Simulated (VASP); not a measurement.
# Ta4N3O (a cell with a defect) in VASP: relaxation of cell and atoms with LDA

Aim: the relaxation of cell and atoms of Ta4N3O (a cell with a defect) with LDA.

Everything below comes from runs of VASP 6.6.1. Logs are shortened: lines on timing, memory, paths and dates and some standing lists are left out, and cuts for length are marked.

## (1) Starting point

The cell holds a defect, 8 atoms: a = 4.400 Å, b = 4.400 Å, c = 4.400 Å, α = 90.00°, β = 90.00°, γ = 90.00°.

The cell was built by a generator and needn't be a form met in nature.

## (2) Relaxation of cell and atoms, LDA

INCAR reads:

```
PREC = Accurate
ENCUT = 600
EDIFF = 1E-6
ISMEAR = 1
SIGMA = 0.2
LREAL = F
LASPH = T
NELM = 100
ALGO = Normal
ISIF = 3
LWAVE = F
LCHARG = F
GGA = CA
IBRION = 2
NSW = 40
EDIFFG = -0.005
KPAR = 4
```

KPOINTS reads:

```
Automatic mesh
0
Gamma
  10 10 10
```

POSCAR reads:

```
Ta4N3O
1.0
    4.4000000000      0.0000000000      0.0000000000
    0.0000000000      4.4000000000      0.0000000000
    0.0000000000      0.0000000000      4.4000000000
Ta N O
4 3 1
Direct
    0.0000000000      0.0000000000      0.0000000000
    0.0000000000      0.5000000000      0.5000000000
    0.5000000000      0.0000000000      0.5000000000
    0.5000000000      0.5000000000      0.0000000000
    0.5000000000      0.0000000000      0.0000000000
    0.0000000000      0.5000000000      0.0000000000
    0.0000000000      0.0000000000      0.5000000000
    0.5000000000      0.5000000000      0.5000000000
```

Potentials or basis: VASP PAW LDA potentials, release 64 (Ta_pv, N, O).

Command:

```bash
$ cat potpaw_LDA.64/Ta_pv/POTCAR potpaw_LDA.64/N/POTCAR potpaw_LDA.64/O/POTCAR > POTCAR
$ mpirun -np 4 vasp_std > vasp.out
```

OUTCAR:

```text
PREC = Accurate
   ENCUT = 600
   EDIFF = 1E-6
   ISMEAR = 1
   LREAL = F
   LASPH = T
   NELM = 100
   ISIF = 3
   GGA = CA
   IBRION = 2
   NSW = 40
   EDIFFG = -0.005

 ion  position               nearest neighbor table
   1  0.000  0.000  0.000-   5 2.20   6 2.20   7 2.20   7 2.20   6 2.20   5 2.20   2 3.11   3 3.11
                             2 3.11   2 3.11   4 3.11   3 3.11   2 3.11   3 3.11   4 3.11   4 3.11
   2  0.000  0.500  0.500-   6 2.20   7 2.20   8 2.20   6 2.20   7 2.20   8 2.20   1 3.11   4 3.11
                             1 3.11   1 3.11   3 3.11   3 3.11   1 3.11   3 3.11   4 3.11   4 3.11
   3  0.500  0.000  0.500-   5 2.20   7 2.20   8 2.20   5 2.20   8 2.20   7 2.20   1 3.11   4 3.11
                             1 3.11   2 3.11   4 3.11   2 3.11   4 3.11   1 3.11   2 3.11   4 3.11
   4  0.500  0.500  0.000-   5 2.20   6 2.20   8 2.20   8 2.20   5 2.20   6 2.20   2 3.11   3 3.11
                             1 3.11   1 3.11   3 3.11   2 3.11   3 3.11   1 3.11   2 3.11   3 3.11
   5  0.500  0.000  0.000-   1 2.20   3 2.20   4 2.20   3 2.20   4 2.20   1 2.20
   6  0.000  0.500  0.000-   1 2.20   2 2.20   4 2.20   2 2.20   1 2.20   4 2.20
   7  0.000  0.000  0.500-   1 2.20   2 2.20   3 2.20   1 2.20   2 2.20   3 2.20
   8  0.500  0.500  0.500-   2 2.20   3 2.20   4 2.20   4 2.20   3 2.20   2 2.20

  LATTYP: Found a simple cubic cell.
 ALAT       =     4.4000000000

  Lattice vectors:

 A1 = (   4.4000000000,   0.0000000000,   0.0000000000)
 A2 = (   0.0000000000,   4.4000000000,   0.0000000000)
 A3 = (   0.0000000000,   0.0000000000,   4.4000000000)

Analysis of symmetry for initial positions (statically):
=====================================================================
 Subroutine PRICEL returns:
 Original cell was already a primitive cell.

 Routine SETGRP: Setting up the symmetry group for a
 simple cubic supercell.

 Subroutine GETGRP returns: Found 48 space group operations
 (whereof 48 operations were pure point group operations)
 out of a pool of 48 trial point group operations.

The static configuration has the point symmetry O_h .

Analysis of symmetry for dynamics (positions and initial velocities):
=====================================================================
 Subroutine PRICEL returns:
 Original cell was already a primitive cell.

 Routine SETGRP: Setting up the symmetry group for a
 simple cubic supercell.

 Subroutine GETGRP returns: Found 48 space group operations
 (whereof 48 operations were pure point group operations)
 out of a pool of 48 trial point group operations.

The dynamic configuration has the point symmetry O_h .

 Subroutine INISYM returns: Found 48 space group operations
 (whereof 48 operations are pure point group operations),
 and found     1 'primitive' translations

----------------------------------------------------------------------------------------

                                     Primitive cell

  volume of cell :      85.1840

  direct lattice vectors                    reciprocal lattice vectors
     4.400000000  0.000000000  0.000000000     0.227272727  0.000000000  0.000000000
     0.000000000  4.400000000  0.000000000     0.000000000  0.227272727  0.000000000
     0.000000000  0.000000000  4.400000000     0.000000000  0.000000000  0.227272727

  length of vectors
     4.400000000  4.400000000  4.400000000     0.227272727  0.227272727  0.227272727

  position of ions in fractional coordinates (direct lattice)
     0.000000000  0.000000000  0.000000000
     0.000000000  0.500000000  0.500000000
     0.500000000  0.000000000  0.500000000
     0.500000000  0.500000000  0.000000000
     0.500000000  0.000000000  0.000000000
     0.000000000  0.500000000  0.000000000
     0.000000000  0.000000000  0.500000000
     0.500000000  0.500000000  0.500000000

  ion indices of the primitive-cell ions
   primitive index   ion index
                 1           1
                 2           2
                 3           3
                 4           4
                 5           5
                 6           6
                 7           7
                 8           8

----------------------------------------------------------------------------------------

 KPOINTS: Automatic mesh

Automatic generation of k-mesh.
 Grid dimensions read from file:
 generate k-points for:   10   10   10

 Generating k-lattice:

  Cartesian coordinates                     Fractional coordinates (reciprocal lattice)
     0.022727273  0.000000000  0.000000000     0.100000000  0.000000000  0.000000000
     0.000000000  0.022727273  0.000000000     0.000000000  0.100000000  0.000000000
     0.000000000  0.000000000  0.022727273     0.000000000  0.000000000  0.100000000

  Length of vectors
     0.022727273  0.022727273  0.022727273

  Shift w.r.t. Gamma in fractional coordinates (k-lattice)
     0.000000000  0.000000000  0.000000000

 Subroutine IBZKPT returns following result:
 ===========================================

 Found     56 irreducible k-points:

 Following reciprocal coordinates:
            Coordinates               Weight
  0.000000  0.000000  0.000000      1.000000
  0.100000  0.000000  0.000000      6.000000
  0.200000  0.000000  0.000000      6.000000
  0.300000  0.000000  0.000000      6.000000
  0.400000  0.000000  0.000000      6.000000
  0.500000  0.000000  0.000000      3.000000
[... 16 lines left out ...]
  0.200000  0.100000  0.100000     24.000000
  0.300000  0.100000  0.100000     24.000000
 [... further k-points ...]
   k-points           NKPTS =     56   k-points in BZ     NKDIM =     56   number of bands    NBANDS=     39
   number of dos      NEDOS =    301   number of ions     NIONS =      8
   total plane-waves  NPLWV =  46656
   dimension x,y,z NGX =    36 NGY =   36 NGZ =   36
   dimension x,y,z NGXF=    72 NGYF=   72 NGZF=   72
   ions per type =               4   3   1
   NGX,Y,Z   is equivalent  to a cutoff of  13.60, 13.60, 13.60 a.u.
   NGXF,Y,Z  is equivalent  to a cutoff of  27.20, 27.20, 27.20 a.u.
 SYSTEM =  unknown system
   PREC   = accura    normal or accurate (medium, high low for compatibility)
   ISTART =      0    job   : 0-new  1-cont  2-samecut
   ICHARG =      2    charge: 1-file 2-atom 10-const
   ISPIN  =      1    spin polarized calculation?
   LNONCOLLINEAR =      F non collinear calculations
   LSORBIT =      F    spin-orbit coupling
   LASPH  =      T    aspherical Exc in radial PAW
   ENCUT  =  600.0 eV  44.10 Ry    6.64 a.u.   8.79  8.79  8.79*2*pi/ulx,y,z
   NELM   =    100;   NELMIN=  2; NELMDL= -5     # of ELM steps
   EDIFF  = 0.1E-05   stopping-criterion for ELM
   LREAL  =      F    real-space projection
   EDIFFG = -.5E-02   stopping-criterion for IOM
   NSW    =     40    number of steps for IOM
   IBRION =      2    ionic relax: 0-MD 1-quasi-New 2-CG
   NFREE  =      1    steps in history (QN), initial steepest desc. (CG)
   ISIF   =      3    stress and relaxation
   ISYM   =      2    0-nonsym 1-usesym 2-fastsym
   POTIM  = 0.5000    time-step for ionic-motion
   TEBEG  =    0.0;   TEEND  =   0.0 temperature during run
   PSTRESS=    0.0 pullay stress
   NELECT =      65.0000    total number of electrons
   NUPDOWN=      -1.0000    fix difference up-down
   EMIN   =  10.00;   EMAX   =-10.00  energy-range for DOS
   EFERMI =   0.00;   METHOD = LEGACY
   ISMEAR =     1;   SIGMA  =   0.20  broadening in eV -4-tet -1-fermi 0-gaus
   EFERMI_NEDOS =   21; number of points for ismear=-14 and -15
   IALGO  =     38    algorithm
   IMIX   =      4    mixing-type and parameters
     AMIX     =   0.40;   BMIX     =  1.00
     AMIX_MAG =   1.60;   BMIX_MAG =  1.00
  volume/ion in A,a.u.               =      10.65        71.86
  Fermi-wavevector in a.u.,A,eV,Ry     =   1.495983  2.826998 30.449357  2.237965
  Thomas-Fermi vector in A             =   2.608058
   LORBIT       =      0    0 simple, 1 ext, 2 COOP (PROOUT), +10 PAW based schemes
   GGA     = CA    functional components
   LHFCALC =     F    Hartree Fock is set to
   AEXX    =    0.0000 exact exchange contribution
   IVDW    =     0    specifies the selected vdW correction
   LEPSILON=     F    determine dielectric tensor
   LRPA    =     F    only Hartree local field effects (RPA)
 conjugate gradient relaxation of ions
 non-spin polarized calculation
 Methfessel and Paxton  Order N= 1 SIGMA  =   0.20
  energy-cutoff  :      600.00
  volume of cell :       85.18
 maximum number of plane-waves:      2897
 NGX is ok and might be reduce to    36
   NGX = 17   NGY = 17   NGZ = 17

--------------------------------------- Ionic step        1  -------------------------------------------

 number of electron      65.0000015 magnetization

 Free energy of the ion-electron system (eV)
  ---------------------------------------------------
  ext. energy  EPLUGINS =         0.00000000
  ---------------------------------------------------
  free energy    TOTEN  =       -93.09190367 eV

  energy without entropy =      -93.09124819  energy(sigma->0) =      -93.09168518

------------------------ aborting loop because EDIFF is reached ----------------------------------------

  FORCE on cell =-STRESS in cart. coord.  units (eV):
  Direction    XX          YY          ZZ          XY          YZ          ZX
  --------------------------------------------------------------------------------------
  -------------------------------------------------------------------------------------
  Total       -4.5790660     -4.5790660     -4.5790660     -0.0000000     -0.0000000      0.0000000
  in kB      -86.1250430    -86.1250430    -86.1250430     -0.0000000     -0.0000000      0.0000000
  external PRESSURE =     -86.1250430 kB  Pullay stress =       0.0000000 kB
[... 27 lines left out ...]
  energy  without entropy=      -93.0912481945  energy(sigma->0) =      -93.09168518

--------------------------------------- Ionic step        2  -------------------------------------------

 number of electron      64.9999995 magnetization

 E-fermi :  10.5595     XC(G=0): -14.1224

 val. band max:       10.5579490337   @ k =   0.3000   0.3000   0.3000
 cond. band min:      10.5844119904   @ k =   0.4000   0.4000   0.2000
 fundamental gap:      0.0264629567
 Fermi energy:        10.5594640429

 k-point     1 :       0.0000    0.0000    0.0000
  band No.  band energies     occupation
      1     -26.0125      2.00000
      2     -26.0125      2.00000
      3     -26.0125      2.00000
      4     -25.4226      2.00000
      5     -25.4226      2.00000
      6     -25.4226      2.00000
[... 1080 lines left out ...]
  energy  without entropy=      -93.1514136844  energy(sigma->0) =      -93.15177173

--------------------------------------- Ionic step        4  -------------------------------------------

 number of electron      65.0000001 magnetization

 Free energy of the ion-electron system (eV)
  ---------------------------------------------------
  ext. energy  EPLUGINS =         0.00000000
  ---------------------------------------------------
  free energy    TOTEN  =       -93.15197799 eV

  energy without entropy =      -93.15144867  energy(sigma->0) =      -93.15180155

 E-fermi :   9.8424     XC(G=0): -13.8003

 val. band max:        9.8406172525   @ k =   0.1000   0.0000   0.0000
 cond. band min:       9.8487636637   @ k =   0.3000   0.3000   0.3000
 fundamental gap:      0.0081464112
 Fermi energy:         9.8423538437

 k-point     1 :       0.0000    0.0000    0.0000
  band No.  band energies     occupation
      1     -26.6250      2.00000
      2     -26.6250      2.00000
      3     -26.6250      2.00000
      4     -26.1502      2.00000
      5     -26.1502      2.00000
      6     -26.1502      2.00000
[... 1034 lines left out ...]
  FREE ENERGIE OF THE ION-ELECTRON SYSTEM (eV)
  ---------------------------------------------------
  free  energy   TOTEN  =       -93.1519779911 eV

  energy  without entropy=      -93.1514486750  energy(sigma->0) =      -93.15180155

 reached required accuracy - stopping structural energy minimisation
```

It took 3.2 min on 4 MPI ranks of AMD EPYC 7R13 (Zen 3), shared host; peak memory 0.3 GiB.

Results:

| Quantity | Value |
| --- | --- |
| Free energy | -93.1520 eV |
| Relaxed volume | 10.38 Å³/atom |
| Relaxed cell | a = 4.362 Å, b = 4.362 Å, c = 4.362 Å, α = 90.00°, β = 90.00°, γ = 90.00° |
| Space group after relaxing (to 0.05 Å) | Pm-3m (No. 221) |
| Energy gained by relaxing | 7.5 meV/atom |
| Ionic steps | 4 |
| Pressure after relaxing | 0.0 GPa |
| Band gap on the k mesh | none (metal or under the smearing width) |

The path:
| step | energy change (eV) | largest force (eV/Å) | pressure (GPa) | volume (Å³) |
| --- | --- | --- | --- | --- |
| 1 | 0.0000 | 0.0000 | -8.61 | 85.18 |
| 2 | 0.2651 | 0.0000 | 23.53 | 78.32 |
| 3 | -0.0600 | 0.0000 | -0.19 | 83.05 |
| 4 | -0.0601 | 0.0000 | -0.03 | 83.00 |

Final structure:
```yaml
crystal:
  lattice:
    - [4.36214, 0.00000, 0.00000]
    - [0.00000, 4.36214, 0.00000]
    - [0.00000, 0.00000, 4.36214]
  atoms:
    - { symbol: Ta, position: [0.00000, 0.00000, 0.00000] }
    - { symbol: Ta, position: [0.00000, 0.50000, 0.50000] }
    - { symbol: Ta, position: [0.50000, 0.00000, 0.50000] }
    - { symbol: Ta, position: [0.50000, 0.50000, 0.00000] }
    - { symbol: N, position: [0.50000, 0.00000, 0.00000] }
    - { symbol: N, position: [0.00000, 0.50000, 0.00000] }
    - { symbol: N, position: [0.00000, 0.00000, 0.50000] }
    - { symbol: O, position: [0.50000, 0.50000, 0.50000] }
```

Caveat: an odd number of electrons without spin polarisation forces a metal; a magnetic or distorted state may lie lower. Spin-orbit coupling is left out, which matters for the levels of Ta.
